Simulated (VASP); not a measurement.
Computed with PBE GGA, VASP's PBE PAW potentials (set 64) (plane waves; VASP 6.6.1).

Input for VASP

POSCAR:
```
ZnGeP2
1
   -2.7274990000     2.7274990000     5.3771040000
    2.7274990000    -2.7274990000     5.3771040000
    2.7274990000     2.7274990000    -5.3771040000
Zn Ge P
2 2 4
Direct
  0.7500000000   0.2500000000   0.5000000000
  0.0000000000   0.0000000000   0.0000000000
  0.2500000000   0.7500000000   0.5000000000
  0.5000000000   0.5000000000   0.0000000000
  0.1295600000   0.6250000000   0.0045600000
  0.3750000000   0.3795600000   0.5045600000
  0.6204400000   0.1250000000   0.9954400000
  0.8750000000   0.8704400000   0.4954400000
```

**INCAR**
```
ALGO = Normal
EDIFF = 1E-6
ENCUT = 300
GGA = PE
ISIF = 2
ISMEAR = -1
LASPH = T
LCHARG = F
LMAXMIX = 4
LREAL = F
LWAVE = F
NBANDS = 36
NELM = 100
PREC = Accurate
SIGMA = 0.05
SYSTEM = ZnGeP2
```

File KPOINTS:
```
Automatic mesh
0
Gamma
6 6 6
0 0 0
```

POTCAR, in this order: Zn Ge_d P (PBE.64 set). Program: vasp_std.

Output of the run:

File OSZICAR:
```
       N       E                     dE             d eps       ncg     rms          rms(c)
DAV:   1     0.620857987941E+03    0.62086E+03   -0.25285E+04  2420   0.267E+03
DAV:   2     0.747358390668E+02   -0.54612E+03   -0.54612E+03  2168   0.705E+02
DAV:   3    -0.268829761128E+02   -0.10162E+03   -0.10162E+03  2376   0.193E+02
DAV:   4    -0.352798823419E+02   -0.83969E+01   -0.83969E+01  2468   0.536E+01
DAV:   5    -0.356673597785E+02   -0.38748E+00   -0.38748E+00  2432   0.984E+00    0.109E+01
DAV:   6    -0.345321917226E+02    0.11352E+01   -0.43883E+00  2820   0.396E+01    0.751E+00
DAV:   7    -0.345422692495E+02   -0.10078E-01   -0.31254E+00  2252   0.830E+00    0.324E+00
DAV:   8    -0.345256931052E+02    0.16576E-01   -0.14767E-01  2504   0.380E+00    0.140E+00
DAV:   9    -0.345238308265E+02    0.18623E-02   -0.54849E-02  2864   0.268E+00    0.175E-01
DAV:  10    -0.345238406684E+02   -0.98419E-05   -0.67140E-03  2680   0.111E+00    0.138E-01
DAV:  11    -0.345240532078E+02   -0.21254E-03   -0.10694E-03  2356   0.281E-01    0.760E-02
DAV:  12    -0.345242032184E+02   -0.15001E-03   -0.30252E-04  2388   0.181E-01    0.198E-02
DAV:  13    -0.345242213613E+02   -0.18143E-04   -0.14247E-04  2464   0.878E-02    0.146E-02
DAV:  14    -0.345242210032E+02    0.35815E-06   -0.22300E-05  2156   0.576E-02    0.572E-03
DAV:  15    -0.345242215103E+02   -0.50707E-06   -0.32380E-06  1596   0.938E-03
   1 F= -.34524222E+02 E0= -.34524222E+02  d E =-.648303E-10
```

OUTCAR:
```
------------------------ aborting loop because EDIFF is reached ----------------------------------------
  FORCE on cell =-STRESS in cart. coord.  units (eV):
  Direction    XX          YY          ZZ          XY          YZ          ZX
  --------------------------------------------------------------------------------------
  Total        1.4726883      1.4726883      1.3949931      0.0000000      0.0000000      0.0000000
  in kB       14.7463247     14.7463247     13.9683466      0.0000000      0.0000000      0.0000000
  external PRESSURE =      14.4869987 kB  Pullay stress =       0.0000000 kB
  volume of cell :      160.01
      direct lattice vectors                 reciprocal lattice vectors
    -2.727499000  2.727499000  5.377104000     0.000000000  0.183318124  0.092986857
     2.727499000 -2.727499000  5.377104000     0.183318124  0.000000000  0.092986857
     2.727499000  2.727499000 -5.377104000     0.183318124  0.183318124  0.000000000
  FREE ENERGIE OF THE ION-ELECTRON SYSTEM (eV)
  ---------------------------------------------------
  free  energy   TOTEN  =       -34.5242215103 eV

  energy  without entropy=      -34.5242215102  energy(sigma->0) =      -34.52422151
```
(Selected blocks of OUTCAR.)

### OUTCAR
```
 val. band max:        4.3299095819   @ k =   0.0000   0.0000   0.0000

 cond. band min:        undefined     @ k =           undefined


 Fermi energy:         5.2989611215

 k-point     1 :       0.0000    0.0000    0.0000
  band No.  band energies     occupation
      1     -20.5165      2.00000
      2     -20.5147      2.00000
      3     -20.5147      2.00000
      4     -20.5109      2.00000
      5     -20.5045      2.00000
      6     -20.5045      2.00000
      7     -20.4850      2.00000
      8     -20.4814      2.00000
      9     -20.4785      2.00000
     10     -20.4749      2.00000
     11      -8.8771      2.00000
     12      -5.8568      2.00000
     13      -5.8474      2.00000
     14      -5.8474      2.00000
     15      -4.9856      2.00000
     16      -2.6666      2.00000
     17      -2.5900      2.00000
     18      -2.5534      2.00000
     19      -2.5534      2.00000
     20      -2.5027      2.00000
     21      -2.4044      2.00000
     22      -2.3984      2.00000
     23      -2.2722      2.00000
     24      -2.2601      2.00000
     25      -2.2381      2.00000
     26      -2.2381      2.00000
     27      -0.6581      2.00000
     28       0.0837      2.00000
     29       0.0837      2.00000
     30       0.3942      2.00000
     31       0.7158      2.00000
     32       1.7789      2.00000
     33       1.7789      2.00000
     34       4.2531      2.00000
     35       4.2531      2.00000
     36       4.3299      2.00000

 k-point     2 :       0.1667    0.0000    0.0000
  band No.  band energies     occupation
      1     -20.5164      2.00000
      2     -20.5151      2.00000
      3     -20.5147      2.00000
      4     -20.5107      2.00000
      5     -20.5052      2.00000
      6     -20.5043      2.00000
      7     -20.4846      2.00000
      8     -20.4816      2.00000
      9     -20.4780      2.00000
     10     -20.4749      2.00000
     11      -8.7566      2.00000
     12      -6.2462      2.00000
...
```

At this cut-off the stress carries a Pulay error, which pulls relaxed volumes low.

The structure comes from a computed database's ZnGeP2 entry; how it stands against other phases isn't given here. The cell was not relaxed at this level. The run is one of a series of settings (NBANDS = 36 against the base run), some of them coarse on purpose. VASP warned that the highest band is occupied, so more bands are needed.
